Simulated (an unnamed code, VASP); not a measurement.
# SiSe2 (1T-SiSe2 monolayer) in two plane-wave programs, part 2 of 2

Wanted: the spread between two codes on one cell, functional and k mesh. Of the first pair: The structure shown is the start of the unnamed-code relaxation below; VASP solves that cell, so the two are compared at the walk's first step.

VASP 6.6.1 and the unnamed code.

So far: The structure; the unnamed code: relaxation, PBE with D3(BJ); VASP: single point, PBE with D3(BJ), start cell, pair 1.

### Step 3. VASP: single point, PBE with D3(BJ), start cell, pair 1 (continued)

Level of this step: PBE with D3(BJ); plane waves and PAW (Se, Si) (VASP).

Numbers of over 12 decimals in the logs are rounded to 6 here.

OUTCAR, selected parts (step 3):

```text
ion  position               nearest neighbor table
   1  0.667  0.333  0.474-   3 2.22   3 2.22   3 2.22   2 2.72   2 2.72   2 2.72
   2  0.333  0.667  0.526-   3 2.22   3 2.22   3 2.22   1 2.72   1 2.72   1 2.72
   3  0.000  0.000  0.500-   2 2.22   1 2.22   1 2.22   2 2.22   1 2.22   2 2.22

  LATTYP: Found a hexagonal cell.
 ALAT       =     3.5100000000
 C/A-ratio  =     9.8598433048

 Subroutine GETGRP returns: Found 12 space group operations
 (whereof 12 operations were pure point group operations)

The static configuration has the point symmetry D_3d.

 Found     19 irreducible k-points:

   k-points           NKPTS =     19   k-points in BZ     NKDIM =     19   number of bands    NBANDS=     14

   dimension x,y,z NGX =    24 NGY =   24 NGZ =  240
   dimension x,y,z NGXF=    48 NGYF=   48 NGZF=  480

   ENCUT  =  400.0 eV  29.40 Ry    5.42 a.u.   5.72  5.72 56.44*2*pi/ulx,y,z

   NELECT =      16.0000    total number of electrons

 k-points in reciprocal lattice and weights: Automatic mesh
   0.00000000  0.00000000  0.00000000       0.007
   0.08333333  0.00000000  0.00000000       0.042
   0.16666667  0.00000000  0.00000000       0.042
   0.25000000  0.00000000  0.00000000       0.042
   0.33333333  0.00000000  0.00000000       0.042
   0.41666667  0.00000000  0.00000000       0.042
   0.50000000  0.00000000  0.00000000       0.021
   0.08333333  0.08333333  0.00000000       0.042
   0.16666667  0.08333333  0.00000000       0.083
[...]
0.33333333  0.25000000  0.00000000       0.083
   0.33333333  0.33333333  0.00000000       0.014

 dipolmoment           0.000000      0.000000     -0.000000 electrons x Angstroem

 average (electrostatic) potential at core
       1 -61.9513       2 -61.9513       3 -93.5915

 E-fermi :  -2.8060

 k-point     1 :       0.0000    0.0000    0.0000
  band No.  band energies     occupation
    ...
      4      -7.0747      2.00000
      5      -7.0747      2.00000
      6      -6.6934      2.00000
      7      -6.6933      2.00000
      8      -4.2564      2.00000
      9      -2.3851      0.00044
     10      -1.1073      0.00000
     11       1.0968      0.00000
     12       1.0968      0.00000
     13       1.1690      0.00000
    ...

 k-point     2 :       0.0833    0.0000    0.0000
  band No.  band energies     occupation
    ...
      4      -8.0568      2.00000
      5      -7.8106      2.00000
      6      -6.5924      2.00000
      7      -5.9404      2.00000
      8      -3.7421      2.00000
      9      -1.7396      0.00000
     10      -0.9250      0.00000
     11       0.4630      0.00000
     12       0.9367      0.00000
     13       1.3230      0.00000
    ...

 k-point     3 :       0.1667    0.0000    0.0000
  band No.  band energies     occupation
    ...
      4      -8.6027      2.00000
      5      -8.2241      2.00000
      6      -6.9378      2.00000
      7      -5.1651      2.00000
      8      -3.3641      1.99997
      9      -1.0369      0.00000
     10      -0.4187      0.00000
     11       0.6735      0.00000
     12       0.9007      0.00000
     13       1.3862      0.00000
    ...

 Edisp (eV)   -0.87930

  Total      15.97024    15.97024    12.50914     0.00000    -0.00000     0.00000
  in kB      69.29471    69.29471    54.27705     0.00000    -0.00000     0.00000
  external pressure =       64.29 kB  Pullay stress =        0.00 kB

  energy-cutoff  :      400.00
  volume of cell :      369.25
      direct lattice vectors                 reciprocal lattice vectors
     3.510000000  0.000000000  0.000000000     0.284900285  0.164487265  0.000000000
    -1.755000000  3.039749000  0.000000000     0.000000000  0.328974530  0.000000000
     0.000000000  0.000000000 34.608050000     0.000000000  0.000000000  0.028895011

 POSITION                                       TOTAL-FORCE (eV/Angst)
 -----------------------------------------------------------------------------------
      1.75500      1.01325     16.40000         0.000000     -0.000000     -6.933158
      0.00000      2.02650     18.20805        -0.000000     -0.000000      6.933158
      0.00000      0.00000     17.30402        -0.000000      0.000000     -0.000000
 -----------------------------------------------------------------------------------
    total drift:                                0.000000     -0.000000      0.000000

  FREE ENERGIE OF THE ION-ELECTRON SYSTEM (eV)
  ---------------------------------------------------
  free  energy   TOTEN  =       -10.5022223926 eV

  energy  without entropy=      -10.5022190830  energy(sigma->0) =      -10.50222074

 vacuum level on the upper side and lower side of the slab         1.718         1.718

 total charge
# of ion       s       p       d       tot
------------------------------------------
    1        1.475   2.558   0.119   4.152
    2        1.475   2.558   0.119   4.152
    3        0.709   0.970   0.000   1.680
--------------------------------------------------
tot          3.659   6.086   0.238   9.984

[... 3 further parts left out ...]
```

### Step 4. Differences

Known differences besides the potentials themselves: the unnamed code cuts the interaction across the vacuum, VASP repeats the sheet with a dipole correction (LDIPOL); the data sets hold 36 valence electrons in the unnamed code (on its default PAW (the set named soft_2) files) and 16 in VASP; the cutoff is 420 eV in the unnamed code and 400 eV in VASP. Total energies have different zeros and are not compared.

Forces (eV/Å; atoms numbered as in POSCAR):

| atom | unnamed code x, y, z | VASP x, y, z |
| --- | --- | --- |
| Se1 | 0.000, 0.000, -6.888 | 0.000, 0.000, -6.933 |
| Se2 | 0.000, 0.000, 6.888 | 0.000, 0.000, 6.933 |
| Si3 | 0.000, 0.000, 0.000 | 0.000, 0.000, 0.000 |

The forces differ by 21 meV/Å r.m.s., which is 0.6 % of the r.m.s. force of 3.268 eV/Å (both taken over all components). Where the cell holds vacuum, a pressure given here is an average over it and none of the material.

### Step 5. The unnamed code: relaxation, PBE with D3(BJ)

This run makes the geometry at which the two programs are then compared.

The structure compared here is the end of the unnamed-code relaxation.

This is the run of step 2 again, met here at its other cell.

### Step 6. VASP: single point, PBE with D3(BJ), relaxed cell, pair 2

The same cell, functional, mesh and smearing now go to VASP, with its own data sets.

Contents of INCAR:

```
SYSTEM = SiSe2
PREC = Accurate
ENCUT = 400
EDIFF = 1E-06
NELM = 120
ISMEAR = -1
SIGMA = 0.05
LREAL = .FALSE.
ALGO = Normal
GGA = PE
IVDW = 12
NBANDS = 14
LORBIT = 11
LWAVE = .FALSE.
LCHARG = .FALSE.
ISIF = 2
LDIPOL = .TRUE.
IDIPOL = 3
DIPOL = 0.5 0.5 0.5
LVHAR = .TRUE.
LASPH = .TRUE.
GGA_COMPAT = .FALSE.
EFERMI = MIDGAP
NELMDL = -8
```

Contents of POSCAR:

```
SiSe2
1.0
    3.4736332875      0.0000000000      0.0000000000
   -1.7368166437      3.0082546704      0.0000000000
    0.0000000000      0.0000000000     34.6080497768
Se Si
2 1
Direct
    0.6666666667      0.3333333333      0.4584645538
    0.3333333333      0.6666666667      0.5415354462
    0.0000000000      0.0000000000      0.5000000000
```

Contents of KPOINTS:

```
Automatic mesh
0
Gamma
12 12 1
0 0 0
```

The projector-augmented-wave data sets are Se and Si (PBE family, release 64).

On the command line:

```bash
mpirun -np 1 vasp_std
```

The program printed:

```text
[... set-up lines as in an earlier step ...]
 entering main loop
       N       E                     dE             d eps       ncg     rms          rms(c)
DAV:   1     0.118413119338E+03    0.11841E+03   -0.39039E+03   532   0.616E+02
DAV:   2     0.192848716924E+00   -0.11822E+03   -0.10508E+03   956   0.122E+02
DAV:   3    -0.131649393625E+02   -0.13358E+02   -0.12921E+02   746   0.570E+01
DAV:   4    -0.135346574205E+02   -0.36972E+00   -0.36713E+00   708   0.112E+01
[...]
DAV:  22    -0.134069448408E+02   -0.16467E-05   -0.41010E-08   572   0.631E-04    0.251E-04
DAV:  23    -0.134069462887E+02   -0.14478E-05   -0.34317E-08   470   0.498E-04    0.114E-04
DAV:  24    -0.134069464908E+02   -0.20210E-06   -0.53165E-09   566   0.225E-04
   1 F= -.14229117E+02 E0= -.14228898E+02  d E =-.437400E-03
```

OUTCAR, selected parts (step 6):

```text
 Edisp (eV)   -0.82217

  Total       0.02716     0.02716     0.04109     0.00000     0.00000    -0.00000
  in kB       0.12034     0.12034     0.18203     0.00000     0.00000    -0.00000
  external pressure =        0.14 kB  Pullay stress =        0.00 kB

 POSITION                                       TOTAL-FORCE (eV/Angst)
 -----------------------------------------------------------------------------------
      1.73682      1.00275     15.86656        -0.000000      0.000000     -0.020283
     -0.00000      2.00550     18.74149         0.000000     -0.000000      0.020283
      0.00000      0.00000     17.30402        -0.000000      0.000000      0.000000
 -----------------------------------------------------------------------------------
    total drift:                               -0.000000      0.000000      0.000000

  FREE ENERGIE OF THE ION-ELECTRON SYSTEM (eV)
  ---------------------------------------------------
  free  energy   TOTEN  =       -14.2291166855 eV

  energy  without entropy=      -14.2286792852  energy(sigma->0) =      -14.22889799

[... 1 part as in an earlier step ...]

[... 2 further parts left out ...]
[key lines of the parts left out:]
E-fermi :  -3.5467
```

### Step 7. Differences

What differs besides the data sets and the points named for the pairs above, as far as they apply: the data sets hold 36 valence electrons in the unnamed code (on its default PAW (the set named soft_2) files) and 16 in VASP. Total energies have different zeros and are not compared.

Both answers:

| quantity | unnamed code | VASP | difference |
| --- | --- | --- | --- |
| gap on the k mesh (eV) | 0.466 | 0.459 | +0.007 |

The largest component of a force difference here is 20 meV/Å. A gap on the mesh is an upper bound, since the band edges may lie between its points. Where the cell holds vacuum, a pressure given here is an average over it and none of the material.

### Step 8. Summary of results

| Property | Result |
| --- | --- |
| r.m.s. force difference (single point, PBE with D3(BJ), start cell, pair 1) | 0.65 % of the r.m.s. force |
| difference in gap on the k mesh (single point, PBE with D3(BJ), relaxed cell, pair 2) | 0.0067 eV |
| r.m.s. force difference (single point, PBE with D3(BJ), relaxed cell, pair 2) | 9.5 meV/Å |

The r.m.s. force difference is 9.5 meV/Å (single point, PBE with D3(BJ), relaxed cell, pair 2), within the 12 meV/Å picked in this series as the mark of a large difference. The data sets hold unlike numbers of valence electrons (36 in the unnamed code and 16 in VASP), so part of the differences may come from the potentials. Such differences can come from data sets, numerical settings and the points named under the comparisons, not from the functional's error against experiment.

[Lines on the potential files, build, host, timing and source positions are cut from VASP's logs without a mark.]

[Logs are printed without paths, hosts, clocks, repeated set-up lines and the standing remarks that a program may print on its own settings, such as how far it seeks lower states.]

[Hosts, paths, dates, database ids (printed as entryN), source tags and the programs' standing remarks are cut or masked in the printed files.]

[VASP runs that did not converge can be left out without a line of their own.]
